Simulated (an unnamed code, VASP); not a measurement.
# MoCl2 in two plane-wave programs

Wanted: the spread between two codes on one cell, functional and k mesh. Of the first pair: The structure shown is the start of the unnamed-code relaxation below; VASP solves that cell, so the two are compared at the walk's first step.

Main program and level: unnamed code; plane waves, with VASP 6.6.1 beside it; PBE.

### Step 1. Set-up

The cell holds 3 atoms: 1 Mo and 2 Cl. Cell: a = 3.752 Å, b = 3.752 Å, c = 30.112 Å, α = 90.0°, β = 90.0°, γ = 120.0°. Vacuum lies along c. The height across the vacuum is the one that the program set for its solve, not the one typed.

### Step 2. The unnamed code: relaxation, PBE

The unnamed code runs on its default PAW (the set named soft_2) files.

The two programs are compared at the cell with which this relaxation starts, whose forces are those of its first step.

input.yaml reads:

```yaml
crystal:
  lattice:
    - [3.752, 0.0, 0.0]
    - [-1.876, 3.249327315, 0.0]
    - [0.0, 0.0, 19.1558825496]
  atoms:
    - { symbol: Mo, position: [0.0, 0.0, 0.5] }
    - { symbol: Cl, position: [0.3333333333, 0.6666666667, 0.5823737184] }
    - { symbol: Cl, position: [0.6666666667, 0.3333333333, 0.4176262816] }
  periodic: [true, true, false]
kpoints:
  mp_grid: { grid: [6, 6, 1] }
hamiltonian:
  xc: pbe
scf:
  occupations: { method: fermi_dirac, width: 0.02 }
relax:
  f_tol: 0.01
  max_steps: 80
  cell: {}
```

Command:

```console
dft run input.yaml --threads 8 --pin off --max-ram 14745MiB --backend cpu --events-out ev --progress --plain --runs-dir out
```

Numbers of over 12 decimals in the logs are rounded to 6 here.

What it wrote:

```text
Warning: crystal.periodic: the lattice vector that does not repeat stood 0.000° off the slab's normal, 19.156 Å along it as the deck builds it. The run solves the slab on a vector along the normal, 30.112 Å long, with every atom where it was (on the deck's vector they left 16.00 Å outside them, and the widest stretch free of ions among them is 1.58 Å). A fractional position that the run reports is one of the run's ce [...]
crystal.periodic: the lattice vector that does not repeat stood 0.000° off the slab's normal, 19.156 Å along it as the deck builds it. The run solves the slab on a vector along the normal, 30.112 Å long, with every atom where it was (on the deck's vector they left 16.00 Å outside them, and the widest stretch free of ions among them is 1.58 Å). A fractional position that the run reports is one of the run's cell, which [...]
Engine: dft, aarch64-unknown-linux-gnu
Pseudopotentials: kind: paw
Pseudopotential: Mo, paw, valence charge 14, recommended cutoff 420 eV (normal), Mo.paw
Pseudopotential: Cl, paw, valence charge 7, recommended cutoff 420 eV (normal), Cl.paw
Functional definition: PBE
  parameter kappa = 0.804
  parameter beta = 0.066725
  exchange = pbe_x(kappa = kappa, mu = beta*pi^2/3)
  correlation = pbe_c(beta = beta)
Crystal: 3 atoms, lattice volume = 367.107 Å³
Basis set: ecut = 420 eV, 7193 PW (Γ), exchange–correlation on 54×54×432 points (8 copies of the dense FFT grid, shifted against one another)
Bands: 18, of which v1, the nominal top of the filled ones, is band 14 counted from 1 (13 counted from 0)
Symmetry: 12 space group operations
Space group: P-3m1 (ITA 164), of the structure as read, at distance tolerance 7.2e-5 Å
k-points: 7 of 36
Non-local potential: Mo, projectors of the file, l = 0: 3, l = 1: 2, l = 2: 2, l = 3: 1
Non-local potential: Cl, projectors of the file, l = 0: 2, l = 1: 2, l = 2: 2
PAW form: soft (Blöchl's): semilocal exchange-correlation on the pseudo side does not see the compensation charge
PAW one-centre angular grid: Mo, 590 points (default); XC on 64 Gauss nodes
PAW one-centre angular grid: Cl, 110 points (default); XC on 64 Gauss nodes
Initial density: superposition of atomic densities (neutral atoms: chi_scale 0, normalization atom), corrected by the library's trained network
Initial wavefunctions: pseudopotential atomic-orbital guess
Functional: x = pbe(κ = 0.804, μ = 0.219515), c = pbe(β = 0.066725)
SCF iter   1: F=—  HF=-7115.175118 eV  |F-HF|=—  |Δ(HF+E_count)|=         —  Δρ=8.54e-4  dr2=1.59e-2  ethr=1.77e-3  ⟨swp⟩=13.0  Hψ=1024  notcnv=0
preconditioner: auto → LDOS  [insulator: Δε(μ)=0.113 eV  Ē_g=8.058 eV  σ=0.020 eV  W_gap=0.88  n_scr=16 (ndim 8)  ℏωp=8.7 eV  f_vac=0.776  D(μ)=2.51/eV (n_scr^D=10)  ε∞_Penn≈2.2  β→1.0]
[...]
SCF iter   3: F=—  HF=-7116.358440 eV  |F-HF|=—  |Δ(HF+E_count)|=   1.09e-5  Δρ=3.44e-4  dr2=2.92e-4  ethr=5.42e-6  ⟨swp⟩=3.0  Hψ=312  notcnv=0
SCF iter   4: F=—  HF=-7116.358509 eV  |F-HF|=—  |Δ(HF+E_count)|=   6.92e-5  Δρ=1.32e-4  dr2=6.98e-5  ethr=1.04e-6  ⟨swp⟩=3.4  Hψ=262  notcnv=0
SCF iter   5: F=—  HF=-7116.358507 eV  |F-HF|=—  |Δ(HF+E_count)|=   2.85e-6  Δρ=4.40e-5  dr2=1.08e-5  ethr=2.49e-7  ⟨swp⟩=2.4  Hψ=196  notcnv=0
SCF iter   6: F=—  HF=-7116.358508 eV  |F-HF|=—  |Δ(HF+E_count)|=   1.25e-6  Δρ=1.38e-5  dr2=1.26e-6  ethr=3.85e-8  ⟨swp⟩=3.3  Hψ=244  notcnv=0
SCF iter   7: F=-7116.358508 eV  HF=-7116.358508 eV  |F-HF|=1.23e-8  |Δ(HF+E_count)|=   4.42e-7  Δρ=4.48e-6  dr2=1.16e-7  ethr=1.07e-9  ⟨swp⟩=7.0  Hψ=610  notcnv=0
SCF 5 converged in 7 iterations: F = -7116.358508 eV  dr2 = 1.16e-7
relax step   5: F+E_penalty+E_count = -7116.35850833 eV  Δ(F+E_penalty+E_count) = -3.020e-2 eV  max|allowed force component| = 1.101e-1 eV/Å  Δτ_max = 0.0321 Å  P = -1.712 N/m  Ω = 271.175 Å³  energy of the carried Pulay correction = +1.264e-3 eV  fix = [c, alpha, beta]  reactions: c -0.000 N/m  (7 SCF iters, dr2 threshold 3.00e-7 eV, accepted)
[...]
relax step   6: F+E_penalty+E_count = -7116.37138187 eV  Δ(F+E_penalty+E_count) = -1.287e-2 eV  max|allowed force component| = 6.326e-2 eV/Å  Δτ_max = 0.0049 Å  P = +0.217 N/m  Ω = 263.135 Å³  energy of the carried Pulay correction = +1.388e-3 eV  fix = [c, alpha, beta]  reactions: c +0.000 N/m  (7 SCF iters, dr2 threshold 3.00e-7 eV, accepted)
[...]
relax step   7: F+E_penalty+E_count = -7116.37176456 eV  Δ(F+E_penalty+E_count) = -3.827e-4 eV  max|allowed force component| = 5.900e-3 eV/Å  Δτ_max = 0.0046 Å  P = +0.005 N/m  Ω = 263.439 Å³  energy of the carried Pulay correction = +1.383e-3 eV  fix = [c, alpha, beta]  reactions: c +0.000 N/m  (5 SCF iters, dr2 threshold 2.50e-7 eV, accepted)
[...]
relax step   8: F+E_penalty+E_count = -7116.37079445 eV  Δ(F+E_penalty+E_count) = +9.701e-4 eV  max|allowed force component| = 6.438e-3 eV/Å  Δτ_max = 0.0000 Å  P = +0.002 N/m  Ω = 263.439 Å³  fix = [c, alpha, beta]  reactions: c +0.000 N/m  stress off target by 1.54e-3 N/m on what of the cell is left free  SCF on the basis re-selected at this cell (its energy is not comparable with the rows above)  (8 SCF iters)
basis re-selected at this cell: Δ(F+E_penalty+E_count) = +9.701e-4 eV, ΔP = -0.003 N/m vs the last step (what re-selecting the basis moved, of the pressure what is left beyond the Pulay correction that the steps carried, after the strain that the cell walked since its last selection, with what the two solves' SCF thresholds leave and, on support functions, any second-order correction that the steps lacked; it is no measure of the basis error at this ecutwfc). The dense FFT grid was sized anew with the basis: this SCF ran on 24×24×216 points, the steps before it on 27×27×216, so part of this shift can come from that change (see relax.cell in the input reference). [rest of the remark cut]
SCF converged after 8 iterations
Free energy (F): -7116.370794 eV
Harris-Foulkes:  -7116.370794 eV  (|F-HF|=1.24e-10)
Internal energy: -7116.366123 eV  (E = F + TS)
E sigma→0 (E₀):  -7116.368459 eV
Entropy (-TS):   -0.004671 eV (-1.557 meV/atom)
Fermi energy:    -3.963124 eV
--- Per-component energies (eV) ---
  E_band       = -597.284816
  E_kinetic    = 765.128919
  E_local      = -50444.401422  (includes V_loc(G=0)·N_el)
  E_nonlocal   = 201.499309
  E_hartree    = 24745.387419
  E_xc         = -397.077734
  E_vxc        = -472.340413  (∫ρ·V_xc dr)
  E_paw        = -4520.175359  (= ΣΔE_a)
  E_vpaw       = -137.946158  (= ΣTr[D̂ρ^β])
  E_aug_tail   = 0.000224  (compensation charges beyond the density's cutoff)
  E_ewald      = 22533.272520
  E_smearing   = -0.004671  (= −TS)
  E_closure    = -0.000000  (closes the sum)
  Σ components = -7116.370794   (vs F -7116.370794, Δ=0.00e0)
--- Forces (eV/Å), atoms counted from 1 ---
  atom   1  Mo     0.00000000     0.00000000     0.00000000
  atom   2  Cl    -0.00000000    -0.00000000     0.00643826
  atom   3  Cl     0.00000000     0.00000000    -0.00643826
  max |Σ_I F_I| component: 1.16e-18 eV/Å
--- 2D stress c σ (N/m, compression-positive) ---
        0.001538       0.000000       0.000000
        0.000000       0.001538       0.000000
        0.000000       0.000000       0.000000
  P = ½ c Tr σ = 0.0015 N/m
--- Relaxed structure (7 steps of the walk, 7 accepted, 1 SCFs on fresh bases) ---
  F+E_penalty+E_count = -7116.37079445 eV   max|allowed force component| = 6.438e-3 eV/Å   (the final SCF, on the basis selected at the relaxed cell)
  cell:  # Å, volume = 263.4389 Å³
    - [3.178385, 0.0, 0]
    - [-1.589192, 2.752562, 0]
    - [0, 0, 30.111765]
  atoms:
    - { symbol: Mo, position: [0, 0, 0.318080] }
    - { symbol: Cl, position: [0.333333, 0.666667, 0.374052] }
    - { symbol: Cl, position: [0.666667, 0.333333, 0.262108] }
```

The job ended after 5 s (8 threads of Arm Neoverse V2, shared host; peak memory 0.65 GiB).

### Step 3. VASP: single point, PBE, start cell, pair 1

The same cell, functional, mesh and smearing now go to VASP, with its own data sets.

Lines of VASP's logs that name or quote its potential files are left out.

INCAR reads:

```
SYSTEM = MoCl2
PREC = Accurate
ENCUT = 400
EDIFF = 1E-06
NELM = 120
ISMEAR = -1
SIGMA = 0.02
LREAL = .FALSE.
ALGO = Normal
GGA = PE
NBANDS = 20
LASPH = .TRUE.
LORBIT = 11
LWAVE = .FALSE.
LCHARG = .FALSE.
ISIF = 2
LDIPOL = .TRUE.
IDIPOL = 3
DIPOL = 0.5 0.5 0.318
LVHAR = .TRUE.
GGA_COMPAT = .FALSE.
NELMDL = -8
```

POSCAR reads:

```
MoCl2
1.0
    3.7520000000      0.0000000000      0.0000000000
   -1.8760000000      3.2493270000      0.0000000000
    0.0000000000      0.0000000000     30.1117650000
Mo Cl
1 2
Direct
    0.0000000000      0.0000000000      0.3180796941
    0.3333333333      0.6666666667      0.3704825340
    0.6666666667      0.3333333333      0.2656768874
```

KPOINTS reads:

```
Automatic mesh
0
Gamma
6 6 1
0 0 0
```

PAW data sets: Mo_sv and Cl (PBE family, release 64).

Command:

```console
mpirun -np 1 vasp_std
```

What it wrote:

```text
[banner, memory and clock lines left out]
running    1 mpi-ranks, on    1 nodes
 distrk:  each k-point on    1 cores,    1 groups
 distr:  one band on    1 cores,    1 groups

 POSCAR found type information on POSCAR MoCl
 POSCAR found :  2 types and       3 ions
 LDA part: xc-table for (Slater+PW92), standard interpolation
 POSCAR, INCAR and KPOINTS ok, starting setup
 FFT: planning ... GRIDC
 FFT: planning ... GRID_SOFT
 FFT: planning ... GRID
 WAVECAR not read
 entering main loop
       N       E                     dE             d eps       ncg     rms          rms(c)
DAV:   1     0.163539719316E+03    0.16354E+03   -0.11700E+04   392   0.827E+02
DAV:   2     0.737508888855E+01   -0.15616E+03   -0.15134E+03   420   0.183E+02
DAV:   3    -0.149753606966E+02   -0.22350E+02   -0.21974E+02   368   0.645E+01
DAV:   4    -0.154185386198E+02   -0.44318E+00   -0.43424E+00   368   0.984E+00
DAV:   5    -0.154255529406E+02   -0.70143E-02   -0.70080E-02   376   0.127E+00
DAV:   6    -0.154257076488E+02   -0.15471E-03   -0.15470E-03   380   0.184E-01
DAV:   7    -0.154257129142E+02   -0.52653E-05   -0.52650E-05   392   0.320E-02
DAV:   8    -0.154257131221E+02   -0.20790E-06   -0.20819E-06   356   0.625E-03    0.891E+00
DAV:   9    -0.147713468595E+02    0.65437E+00   -0.41669E+00   304   0.110E+01    0.504E+00
DAV:  10    -0.147619364093E+02    0.94105E-02   -0.35609E-01   284   0.379E+00    0.228E+00
DAV:  11    -0.147608716442E+02    0.10648E-02   -0.55728E-02   328   0.146E+00    0.331E-01
DAV:  12    -0.147608355143E+02    0.36130E-04   -0.33238E-03   388   0.338E-01    0.191E-01
DAV:  13    -0.147606782908E+02    0.15722E-03   -0.40796E-04   332   0.125E-01    0.731E-02
DAV:  14    -0.147606076549E+02    0.70636E-04   -0.20577E-04   320   0.724E-02    0.173E-02
[...]
DAV:  18    -0.147607792756E+02   -0.31178E-04   -0.30653E-06   324   0.779E-03    0.600E-03
DAV:  19    -0.147608299367E+02   -0.50661E-04   -0.31757E-06   268   0.692E-03    0.231E-03
DAV:  20    -0.147608439161E+02   -0.13979E-04   -0.61510E-07   244   0.359E-03    0.113E-03
DAV:  21    -0.147608554544E+02   -0.11538E-04   -0.20464E-07   208   0.181E-03    0.118E-03
DAV:  22    -0.147608609841E+02   -0.55296E-05   -0.26367E-07   244   0.148E-03    0.574E-04
DAV:  23    -0.147608638910E+02   -0.29070E-05   -0.79386E-08   204   0.108E-03    0.626E-04
DAV:  24    -0.147608650010E+02   -0.11100E-05   -0.30544E-08   204   0.797E-04    0.351E-04
DAV:  25    -0.147608656672E+02   -0.66616E-06   -0.11325E-08   200   0.443E-04
   1 F= -.14760866E+02 E0= -.14758972E+02  d E =-.378749E-02
```

From OUTCAR (step 3):

```text
ion  position               nearest neighbor table
   1  0.000  0.000  0.318-   3 2.68   3 2.68   3 2.68   2 2.68   2 2.68   2 2.68
   2  0.333  0.667  0.370-   1 2.68   1 2.68   1 2.68
   3  0.667  0.333  0.266-   1 2.68   1 2.68   1 2.68

  LATTYP: Found a hexagonal cell.
 ALAT       =     3.7520000000
 C/A-ratio  =     8.0255237207

 Subroutine GETGRP returns: Found 12 space group operations
 (whereof  6 operations were pure point group operations)

The static configuration has the point symmetry C_3v.
 The point group associated with its full space group is D_3d.

 Found      7 irreducible k-points:

   k-points           NKPTS =      7   k-points in BZ     NKDIM =      7   number of bands    NBANDS=     20

   dimension x,y,z NGX =    24 NGY =   24 NGZ =  196
   dimension x,y,z NGXF=    48 NGYF=   48 NGZF=  392

   ENCUT  =  400.0 eV  29.40 Ry    5.42 a.u.   6.12  6.12 49.10*2*pi/ulx,y,z

   NELECT =      28.0000    total number of electrons

 k-points in reciprocal lattice and weights: Automatic mesh
   0.00000000  0.00000000  0.00000000       0.028
   0.16666667  0.00000000  0.00000000       0.167
   0.33333333  0.00000000  0.00000000       0.167
   0.50000000  0.00000000  0.00000000       0.083
   0.16666667  0.16666667  0.00000000       0.167
   0.33333333  0.16666667  0.00000000       0.333
   0.33333333  0.33333333  0.00000000       0.056

 dipolmoment           0.000000      0.000000     -0.000003 electrons x Angstroem

 average (electrostatic) potential at core
       1 -85.1201       2 -99.9777       3 -99.9776

 E-fermi :  -2.7704

 k-point     1 :       0.0000    0.0000    0.0000
  band No.  band energies     occupation
    ...
     11      -6.5729      2.00000
     12      -6.5729      2.00000
     13      -3.4673      2.00000
     14      -3.4673      2.00000
     15      -3.3111      2.00000
     16      -1.8532      0.00000
     17      -1.8532      0.00000
     18      -0.6301      0.00000
     19       1.0592      0.00000
     20       1.7135      0.00000

 k-point     2 :       0.1667    0.0000    0.0000
  band No.  band energies     occupation
    ...
     11      -6.9282      2.00000
     12      -6.7906      2.00000
     13      -3.5999      2.00000
     14      -3.1831      2.00000
     15      -3.0800      2.00000
     16      -1.9858      0.00000
     17      -1.8153      0.00000
     18       0.1297      0.00000
     19       1.7091      0.00000
     20       2.0598      0.00000

 k-point     3 :       0.3333    0.0000    0.0000
  band No.  band energies     occupation
    ...
      9      -7.9395      2.00000
     10      -7.7050      2.00000
     11      -7.1884      2.00000
     12      -7.0676      2.00000
     13      -3.9196      2.00000
     14      -2.7181      0.13639
     15      -2.6368      0.00252
     16      -1.6574      0.00000
     17      -1.6172      0.00000
     18       1.2481      0.00000
    ...

  Total       -6.9843644     -6.9843631     -3.9034324      0.0000000     -0.0000000      0.0000000
  in kB      -30.4821090    -30.4821031    -17.0358884      0.0000000     -0.0000000      0.0000000
  external PRESSURE =     -26.0000335 kB  Pullay stress =       0.0000000 kB

  energy-cutoff  :      400.00
  volume of cell :      367.11
      direct lattice vectors                 reciprocal lattice vectors
     3.752000000  0.000000000  0.000000000     0.266524520  0.153878018  0.000000000
    -1.876000000  3.249327000  0.000000000     0.000000000  0.307756037  0.000000000
     0.000000000  0.000000000 30.111765000     0.000000000  0.000000000  0.033209611

 POSITION                                       TOTAL-FORCE (eV/Angst)
 -----------------------------------------------------------------------------------
      0.00000      0.00000      9.57794        -0.000000      0.000000      0.000000
     -0.00000      2.16622     11.15588        -0.000000     -0.000000     -1.196823
      1.87600      1.08311      8.00000         0.000000      0.000000      1.196823
 -----------------------------------------------------------------------------------
    total drift:                               -0.000000      0.000000     -0.001464

  FREE ENERGIE OF THE ION-ELECTRON SYSTEM (eV)
  ---------------------------------------------------
  free  energy   TOTEN  =       -14.7608656672 eV

  energy  without entropy=      -14.7570781749  energy(sigma->0) =      -14.75897192

 vacuum level on the upper side and lower side of the slab         1.845         1.845

 total charge
# of ion       s       p       d       tot
------------------------------------------
    1        2.150   6.048   3.781  11.979
    2        1.598   3.447   0.000   5.044
    3        1.598   3.447   0.000   5.044
--------------------------------------------------
tot          5.345  12.941   3.781  22.068

[... 3 further parts left out ...]
```

This run has no spin polarisation, so a moment on Mo, if there is one, isn't seen.

### Step 4. Differences

Known differences besides the potentials themselves: the unnamed code cuts the interaction across the vacuum, VASP repeats the sheet with a dipole correction (LDIPOL); the cutoff is 420 eV in the unnamed code and 400 eV in VASP. Total energies have different zeros and are not compared.

Forces (eV/Å; atoms numbered as in POSCAR):

```csv
atom,"unnamed code x, y, z","VASP x, y, z"
Mo1,"0.000, 0.000, 0.000","0.000, 0.000, 0.000"
Cl2,"0.000, 0.000, -1.208","0.000, 0.000, -1.197"
Cl3,"0.000, 0.000, 1.208","0.000, 0.000, 1.197"
```

The forces differ by 5.4 meV/Å r.m.s., which is 1.0 % of the r.m.s. force of 0.564 eV/Å (both taken over all components). Where the cell holds vacuum, a pressure given here is an average over it and none of the material.

### Step 5. The unnamed code: relaxation, PBE

This run makes the geometry at which the two programs are then compared.

The structure compared here is the end of the unnamed-code relaxation.

This is the run of step 2 again, met here at its other cell.

### Step 6. VASP: single point, PBE, relaxed cell, pair 2

The same cell, functional, mesh and smearing now go to VASP, with its own data sets.

INCAR is that of step 3.

POSCAR reads:

```
MoCl2
1.0
    3.1783849385      0.0000000000      0.0000000000
   -1.5891924692      2.7525620997      0.0000000000
    0.0000000000      0.0000000000     30.1117650994
Mo Cl
1 2
Direct
    0.0000000000      0.0000000000      0.3180797022
    0.3333333333      0.6666666667      0.3740515091
    0.6666666667      0.3333333333      0.2621078953
```

KPOINTS is that of step 3.

Command:

```console
mpirun -np 1 vasp_std
```

What it wrote:

```text
[... set-up lines as in an earlier step ...]
 entering main loop
       N       E                     dE             d eps       ncg     rms          rms(c)
DAV:   1     0.170567601606E+03    0.17057E+03   -0.12551E+04   392   0.867E+02
DAV:   2     0.117197937476E+01   -0.16940E+03   -0.16382E+03   396   0.205E+02
DAV:   3    -0.162597955812E+02   -0.17432E+02   -0.17200E+02   356   0.630E+01
DAV:   4    -0.165897470079E+02   -0.32995E+00   -0.32764E+00   392   0.897E+00
[...]
DAV:  23    -0.159533897503E+02   -0.32967E-05   -0.70004E-08   216   0.720E-04    0.411E-04
DAV:  24    -0.159533935998E+02   -0.38495E-05   -0.14532E-07   216   0.929E-04    0.254E-04
DAV:  25    -0.159533944943E+02   -0.89452E-06   -0.19080E-08   212   0.423E-04
   1 F= -.15953394E+02 E0= -.15951053E+02  d E =-.468375E-02
```

OUTCAR, selected parts (step 6):

```text
  Total       -0.1181786     -0.1181786     -0.0627163     -0.0000000      0.0000000      0.0000000
  in kB       -0.7187362     -0.7187362     -0.3814266     -0.0000000      0.0000000      0.0000000
  external PRESSURE =      -0.6062996 kB  Pullay stress =       0.0000000 kB

 POSITION                                       TOTAL-FORCE (eV/Angst)
 -----------------------------------------------------------------------------------
      0.00000      0.00000      9.57794        -0.000000      0.000000     -0.000000
     -0.00000      1.83504     11.26335        -0.000000      0.000000      0.023432
      1.58919      0.91752      7.89253         0.000000      0.000000     -0.023432
 -----------------------------------------------------------------------------------
    total drift:                                0.000000      0.000000      0.000081

  FREE ENERGIE OF THE ION-ELECTRON SYSTEM (eV)
  ---------------------------------------------------
  free  energy   TOTEN  =       -15.9533944943 eV

  energy  without entropy=      -15.9487107409  energy(sigma->0) =      -15.95105262

[... 1 part as in an earlier step ...]

[... 2 further parts left out ...]
[key lines of the parts left out:]
E-fermi :  -1.4566
```

### Step 7. Side by side

The largest component of a force difference here is 17 meV/Å. Where the cell holds vacuum, a pressure given here is an average over it and none of the material.

### Step 8. Results

```yaml
r_m_s_force_difference_single_point_pbe_start_cell_pair_1: 0.96 % of the r.m.s. force
r_m_s_force_difference_single_point_pbe_relaxed_cell_pair_2: 8.0 meV/Å
```

What this shows: The r.m.s. force difference is 8.0 meV/Å (single point, PBE, relaxed cell, pair 2), within the 12 meV/Å picked in this series as the mark of a large difference. How closely two codes agree says nothing of how well the functional describes the real material.

[Lines on the potential files, build, host, timing and source positions are cut from VASP's logs without a mark.]

[Logs are printed without paths, hosts, clocks, repeated set-up lines and the standing remarks that a program may print on its own settings, such as how far it seeks lower states.]

[Hosts, paths, dates, database ids (printed as entryN), source tags and the programs' standing remarks are cut or masked in the printed files.]

[VASP runs that did not converge can be left out without a line of their own.]
